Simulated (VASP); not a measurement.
# LiZn12 (a cell with a defect) in VASP: a series of runs

Runs on LiZn12 (a cell with a defect). Level: PBEsol. Tasks: single point.

Everything below comes from runs of VASP 6.6.1. Logs are shortened: lines on timing, memory, paths and dates and some standing lists are left out, and cuts for length are marked.

## Step 1: The crystal as given

The cell holds a defect, 13 atoms: a = 5.320 Å, b = 7.980 Å, c = 4.937 Å, α = 90.00°, β = 90.00°, γ = 120.00°.

The cell was built by a generator and needn't be a form met in nature.

## Step 2: Single point, PBEsol

The input, INCAR:

```
PREC     = Accurate       # precision mode
ENCUT    = 520            # plane-wave cutoff, eV
EDIFF    = 1E-7           # SCF threshold, eV
ISMEAR   = -1             # smearing method
SIGMA    = 0.05           # smearing width, eV
LREAL    = F              # projectors in reciprocal space
LASPH    = T              # aspherical terms in the spheres
NELM     = 80             # most SCF steps
ALGO     = Normal         # electronic algorithm
ISIF     = 2              # what is computed and relaxed
LWAVE    = F              # write WAVECAR
LCHARG   = F              # write CHGCAR
GGA      = PS             # functional
NBANDS   = 86             # bands
```

The input, KPOINTS:

```
Automatic mesh
0
Gamma
  2 2 2
```

The input, POSCAR:

```
LiZn12
1.0
    5.3200000000      0.0000000000      0.0000000000
   -3.9900000000      6.9108830000      0.0000000000
    0.0000000000      0.0000000000      4.9369600000
Zn Li
12 1
Direct
   -0.1177202400     -0.0453541348     -0.1086354839
    0.1313075143      0.1753154059      0.2765180650
   -0.0399539142      0.3828409250     -0.0005407453
    0.2236700461      0.5144241862      0.4943465853
    0.0904411046      0.7328139003      0.1744554886
    0.2552911665      0.9516228216      0.5744735432
    0.5048124910      0.0635711997      0.0800566959
    0.7638701824      0.1872207682      0.5771382066
    0.3704552411      0.2896611825     -0.2158658047
    0.8625835792      0.6233590661      0.7127523566
    0.4678018822      0.6328542157     -0.0149093720
    0.6777451477      0.8399661594      0.4067474393
    0.6279403992      0.4291905042      0.2978016254
```

Potentials or basis: VASP PAW PBE potentials, release 64 (Zn, Li_sv).

Started as:

```sh
$ cat potpaw_PBE.64/Zn/POTCAR potpaw_PBE.64/Li_sv/POTCAR > POTCAR
$ mpirun -np 1 vasp_std > vasp.out
```

OUTCAR:

```text
PREC = Accurate
   ENCUT = 520
   EDIFF = 1E-7
   ISMEAR = -1
   LREAL = F
   LASPH = T
   NELM = 80
   ISIF = 2
   GGA = PS

 ion  position               nearest neighbor table
   1  0.882  0.955  0.891-  11 2.45   2 2.48   6 2.54  12 2.60   9 2.69   7 2.72   8 2.72  12 2.74
                            10 2.74   5 2.88
   2  0.131  0.175  0.277-  13 2.40   1 2.48   8 2.49  12 2.63   3 2.64   6 2.64   9 2.68   4 2.72
                             7 2.73   9 2.75
   3  0.960  0.383  0.999-  11 2.43  13 2.47   8 2.50   7 2.52  10 2.64   2 2.64   5 2.66   4 2.75
                             4 2.80   9 2.84   9 3.03
   4  0.224  0.514  0.494-  12 2.55   8 2.57  11 2.69   5 2.70   9 2.70  10 2.70   2 2.72  13 2.74
                             3 2.75  11 2.77   3 2.80
   5  0.090  0.733  0.174-   6 2.49   7 2.49  13 2.52  10 2.52   3 2.66  11 2.67   4 2.70  10 2.87
                             1 2.88  12 2.96  12 3.02
   6  0.255  0.952  0.574-   8 2.40   5 2.49  10 2.49   1 2.54   2 2.64   9 2.66   7 2.71   7 2.76
                            12 2.86  12 2.92
   7  0.505  0.064  0.080-   5 2.49   3 2.52   9 2.68   6 2.71   1 2.72   2 2.73   8 2.75   6 2.76
                             8 2.77  12 2.88
   8  0.764  0.187  0.577-   6 2.40   2 2.49   3 2.50   4 2.57  12 2.71   1 2.72   7 2.75  13 2.75
                             7 2.77   9 2.79
   9  0.370  0.290  0.784-   6 2.66  10 2.66   7 2.68   2 2.68   1 2.69   4 2.70  11 2.71  13 2.71
                             2 2.75   8 2.79   3 2.84   3 3.03
  10  0.863  0.623  0.713-   6 2.49  13 2.49   5 2.52  11 2.53   3 2.64   9 2.66   4 2.70   1 2.74
                            12 2.82   5 2.87
  11  0.468  0.633  0.985-   3 2.43   1 2.45  10 2.53  12 2.54  13 2.67   5 2.67   4 2.69   9 2.71
                             4 2.77
  12  0.678  0.840  0.407-  11 2.54   4 2.55   1 2.60   2 2.63   8 2.71   1 2.74  10 2.82   6 2.86
                             7 2.88   6 2.92   5 2.96   5 3.02
  13  0.628  0.429  0.298-   2 2.40   3 2.47  10 2.49   5 2.52  11 2.67   9 2.71   4 2.74   8 2.75

  LATTYP: Found a simple monoclinic cell.
 ALAT       =     5.3200000000
 B/A-ratio  =     0.9280000000
 C/A-ratio  =     1.3228757068
 COS(beta)  =    -0.1889822292

  Lattice vectors:

 A1 = (   5.3200000000,   0.0000000000,   0.0000000000)
 A2 = (   0.0000000000,   0.0000000000,   4.9369600000)
 A3 = (  -1.3300000000,  -6.9108830000,   0.0000000000)

Analysis of symmetry for initial positions (statically):
=====================================================================
 Subroutine PRICEL returns:
 Original cell was already a primitive cell.

 Routine SETGRP: Setting up the symmetry group for a
 simple monoclinic supercell.

 Subroutine GETGRP returns: Found  1 space group operations
 (whereof  1 operations were pure point group operations)
 out of a pool of  4 trial point group operations.

The static configuration has the point symmetry C_1 .

Analysis of symmetry for dynamics (positions and initial velocities):
=====================================================================
 Subroutine PRICEL returns:
 Original cell was already a primitive cell.

 Routine SETGRP: Setting up the symmetry group for a
 simple monoclinic supercell.

 Subroutine GETGRP returns: Found  1 space group operations
 (whereof  1 operations were pure point group operations)
 out of a pool of  4 trial point group operations.

The dynamic configuration has the point symmetry C_1 .

 Subroutine INISYM returns: Found  1 space group operations
 (whereof  1 operations are pure point group operations),
 and found     1 'primitive' translations

----------------------------------------------------------------------------------------

                                     Primitive cell

  volume of cell :     181.5118

  direct lattice vectors                    reciprocal lattice vectors
     5.320000000  0.000000000  0.000000000     0.187969925  0.108524482  0.000000000
    -3.990000000  6.910883000  0.000000000     0.000000000  0.144699310  0.000000000
     0.000000000  0.000000000  4.936960000     0.000000000  0.000000000  0.202553798

  length of vectors
     5.320000000  7.980000241  4.936960000     0.217048971  0.144699310  0.202553798

  position of ions in fractional coordinates (direct lattice)
     0.882279760  0.954645865  0.891364516
     0.131307514  0.175315406  0.276518065
     0.960046086  0.382840925  0.999459255
     0.223670046  0.514424186  0.494346585
     0.090441105  0.732813900  0.174455489
     0.255291167  0.951622822  0.574473543
     0.504812491  0.063571200  0.080056696
     0.763870182  0.187220768  0.577138207
     0.370455241  0.289661182  0.784134195
     0.862583579  0.623359066  0.712752357
     0.467801882  0.632854216  0.985090628
     0.677745148  0.839966159  0.406747439
     0.627940399  0.429190504  0.297801625

  ion indices of the primitive-cell ions
   primitive index   ion index
                 1           1
                 2           2
                 3           3
                 4           4
                 5           5
                 6           6
                 7           7
                 8           8
                 9           9
                10          10
                11          11
                12          12
                13          13

----------------------------------------------------------------------------------------

 KPOINTS: Automatic mesh

Automatic generation of k-mesh.
 Grid dimensions read from file:
 generate k-points for:    2    2    2

 Generating k-lattice:

  Cartesian coordinates                     Fractional coordinates (reciprocal lattice)
     0.093984962  0.054262241  0.000000000     0.500000000  0.000000000  0.000000000
     0.000000000  0.072349655  0.000000000     0.000000000  0.500000000  0.000000000
     0.000000000  0.000000000  0.101276899     0.000000000  0.000000000  0.500000000

  Length of vectors
     0.108524486  0.072349655  0.101276899

  Shift w.r.t. Gamma in fractional coordinates (k-lattice)
     0.000000000  0.000000000  0.000000000

 Subroutine IBZKPT returns following result:
 ===========================================

 Found      8 irreducible k-points:

 Following reciprocal coordinates:
            Coordinates               Weight
  0.000000  0.000000  0.000000      1.000000
  0.500000  0.000000  0.000000      1.000000
  0.000000  0.500000  0.000000      1.000000
  0.500000  0.500000  0.000000      1.000000
  0.000000  0.000000  0.500000      1.000000
  0.500000  0.000000  0.500000      1.000000
  0.000000  0.500000  0.500000      1.000000
  0.500000  0.500000  0.500000      1.000000
   k-points           NKPTS =      8   k-points in BZ     NKDIM =      8   number of bands    NBANDS=     86
   number of dos      NEDOS =    301   number of ions     NIONS =     13
   total plane-waves  NPLWV =  96000
   dimension x,y,z NGX =    40 NGY =   60 NGZ =   40
   dimension x,y,z NGXF=    80 NGYF=  120 NGZF=   80
   ions per type =              12   1
   NGX,Y,Z   is equivalent  to a cutoff of  12.50, 12.50, 13.47 a.u.
   NGXF,Y,Z  is equivalent  to a cutoff of  25.00, 25.00, 26.94 a.u.
 SYSTEM =  unknown system
   PREC   = accura    normal or accurate (medium, high low for compatibility)
   ISTART =      0    job   : 0-new  1-cont  2-samecut
   ICHARG =      2    charge: 1-file 2-atom 10-const
   ISPIN  =      1    spin polarized calculation?
   LNONCOLLINEAR =      F non collinear calculations
   LSORBIT =      F    spin-orbit coupling
   LASPH  =      T    aspherical Exc in radial PAW
   ENCUT  =  520.0 eV  38.22 Ry    6.18 a.u.   9.89 14.84  9.18*2*pi/ulx,y,z
   NELM   =     80;   NELMIN=  2; NELMDL= -5     # of ELM steps
   EDIFF  = 0.1E-06   stopping-criterion for ELM
   LREAL  =      F    real-space projection
   EDIFFG = 0.1E-05   stopping-criterion for IOM
   NSW    =      0    number of steps for IOM
   IBRION =     -1    ionic relax: 0-MD 1-quasi-New 2-CG
   NFREE  =      0    steps in history (QN), initial steepest desc. (CG)
   ISIF   =      2    stress and relaxation
   ISYM   =      2    0-nonsym 1-usesym 2-fastsym
   POTIM  = 0.5000    time-step for ionic-motion
   TEBEG  =    0.0;   TEEND  =   0.0 temperature during run
   PSTRESS=    0.0 pullay stress
   NELECT =     147.0000    total number of electrons
   NUPDOWN=      -1.0000    fix difference up-down
   EMIN   =  10.00;   EMAX   =-10.00  energy-range for DOS
   EFERMI =   0.00;   METHOD = LEGACY
   ISMEAR =    -1;   SIGMA  =   0.05  broadening in eV -4-tet -1-fermi 0-gaus
   EFERMI_NEDOS =   21; number of points for ismear=-14 and -15
   IALGO  =     38    algorithm
   IMIX   =      4    mixing-type and parameters
     AMIX     =   0.40;   BMIX     =  1.00
     AMIX_MAG =   1.60;   BMIX_MAG =  1.00
  volume/ion in A,a.u.               =      13.96        94.22
  Fermi-wavevector in a.u.,A,eV,Ry     =   1.525969  2.883663 31.682269  2.328581
  Thomas-Fermi vector in A             =   2.634067
   LORBIT       =      0    0 simple, 1 ext, 2 COOP (PROOUT), +10 PAW based schemes
   GGA     = PS    functional components
   LHFCALC =     F    Hartree Fock is set to
   AEXX    =    0.0000 exact exchange contribution
   IVDW    =     0    specifies the selected vdW correction
   LEPSILON=     F    determine dielectric tensor
   LRPA    =     F    only Hartree local field effects (RPA)
 non-spin polarized calculation
  energy-cutoff  :      520.00
  volume of cell :      181.51
 maximum number of plane-waves:      4912
 NGX is ok and might be reduce to    40
   NGX = 19   NGY = 29   NGZ = 19

 number of electron     147.0000007 magnetization

 Free energy of the ion-electron system (eV)
  ---------------------------------------------------
  ext. energy  EPLUGINS =         0.00000000
  ---------------------------------------------------
  free energy    TOTEN  =       -21.39675393 eV

  energy without entropy =      -21.39396230  energy(sigma->0) =      -21.39535812

 E-fermi :   3.2003     XC(G=0): -11.8474

 val. band max:        2.9803311134   @ k =   0.0000   0.0000   0.0000
 cond. band min:       3.4087030856   @ k =   0.0000   0.0000   0.0000
 fundamental gap:      0.4283719721
 Fermi energy:         3.2003414968

 k-point     1 :       0.0000    0.0000    0.0000
  band No.  band energies     occupation
      1     -42.1699      2.00000
      2      -7.3970      2.00000
      3      -5.2997      2.00000
      4      -5.2400      2.00000
      5      -5.1768      2.00000
      6      -5.1387      2.00000
[... 77 lines left out ...]
     84       7.0292      0.00000
     85       7.2045      0.00000

 k-point     2 :       0.5000    0.0000    0.0000
  band No.  band energies     occupation
      1     -42.1699      2.00000
      2      -6.0293      2.00000
      3      -5.7194      2.00000
      4      -5.6725      2.00000
      5      -5.3722      2.00000
      6      -5.1730      2.00000
[... 517 lines left out ...]
     84       8.6354      0.00000
     85       9.1507      0.00000

 k-point     8 :       0.5000    0.5000    0.5000
  band No.  band energies     occupation
      1     -42.1699      2.00000
      2      -5.5731      2.00000
      3      -5.4188      2.00000
      4      -5.3383      2.00000
      5      -5.2926      2.00000
      6      -5.2282      2.00000
[... 77 lines left out ...]
     84       8.6230      0.00000
     85       8.7197      0.00000
 [bands above 85 left out]

------------------------ aborting loop because EDIFF is reached ----------------------------------------

  FORCE on cell =-STRESS in cart. coord.  units (eV):
  Direction    XX          YY          ZZ          XY          YZ          ZX
  --------------------------------------------------------------------------------------
  -------------------------------------------------------------------------------------
  Total       -0.4724760      2.4551148      8.1293924      3.1714779      2.2361969      0.5344368
  in kB       -4.1704750     21.6709329     71.7569362     27.9941628     19.7385773      4.7173943
  external PRESSURE =      29.7524647 kB  Pullay stress =       0.0000000 kB

 VOLUME and BASIS-vectors are now :
 -----------------------------------------------------------------------------
  energy-cutoff  :      520.00
  volume of cell :      181.51
      direct lattice vectors                 reciprocal lattice vectors
     5.320000000  0.000000000  0.000000000     0.187969925  0.108524482  0.000000000
    -3.990000000  6.910883000  0.000000000     0.000000000  0.144699310  0.000000000
     0.000000000  0.000000000  4.936960000     0.000000000  0.000000000  0.202553798

 POSITION                                       TOTAL-FORCE (eV/Angst)
 -----------------------------------------------------------------------------------
      0.88469      6.59745      4.40063         0.027076      0.028546      0.003636
     -0.00095      1.21158      1.36516         0.043909     -0.031132      0.041447
      3.57991      2.64577      4.93429         0.047234      0.000614     -0.029729
     -0.86263      3.55513      2.44057         0.005185      0.036789      0.035484
     -2.44278      5.06439      0.86128        -0.068533     -0.053869      0.001842
     -2.43883      6.57655      2.83615        -0.022165      0.027348     -0.006879
      2.43195      0.43933      0.39524         0.021933     -0.024026     -0.018229
      3.31678      1.29386      2.84931         0.014550     -0.010689      0.020702
      0.81507      2.00181      3.87124        -0.015058     -0.040373     -0.016261
      2.10174      4.30796      3.51883         0.017711     -0.022596     -0.038529
     -0.03638      4.37358      4.86335        -0.024178      0.051558     -0.004991
      0.25414      5.80491      2.00810        -0.013690      0.025885      0.016581
      1.62817      2.96609      1.47023        -0.033974      0.011946     -0.005076
 -----------------------------------------------------------------------------------
    total drift:                                0.000428     -0.000295     -0.000218

  FREE ENERGIE OF THE ION-ELECTRON SYSTEM (eV)
  ---------------------------------------------------
  free  energy   TOTEN  =       -21.3967539336 eV

  energy  without entropy=      -21.3939623037  energy(sigma->0) =      -21.39535812
```

It took 3.7 min on 1 thread of AMD EPYC 7R13 (Zen 3), shared host; peak memory 0.3 GiB.

Results:

| Item | Value |
| --- | --- |
| Free energy | -21.3968 eV |
| Largest force | 0.087 eV/Å |
| Band gap on the k mesh | none (metal or under the smearing width) |

Forces on the atoms (eV/Å):
```
Zn   0.027  0.029  0.004
Zn   0.044 -0.031  0.041
Zn   0.047  0.001 -0.030
Zn   0.005  0.037  0.035
Zn  -0.069 -0.054  0.002
Zn  -0.022  0.027 -0.007
Zn   0.022 -0.024 -0.018
Zn   0.015 -0.011  0.021
Zn  -0.015 -0.040 -0.016
Zn   0.018 -0.023 -0.039
Zn  -0.024  0.052 -0.005
Zn  -0.014  0.026  0.017
Li  -0.034  0.012 -0.005
```

Caveat: the k mesh is coarse (spacing up to 0.68 Å⁻¹), so the values aren't converged; the cutoff is under 1.25 times the usual one of these potentials, so pressure, stress and relaxed cells hold a basis-set (Pulay) error; the PAW data sets were made with another functional, which shifts forces and pressure a little.

(Continued in part 2 of 2.)
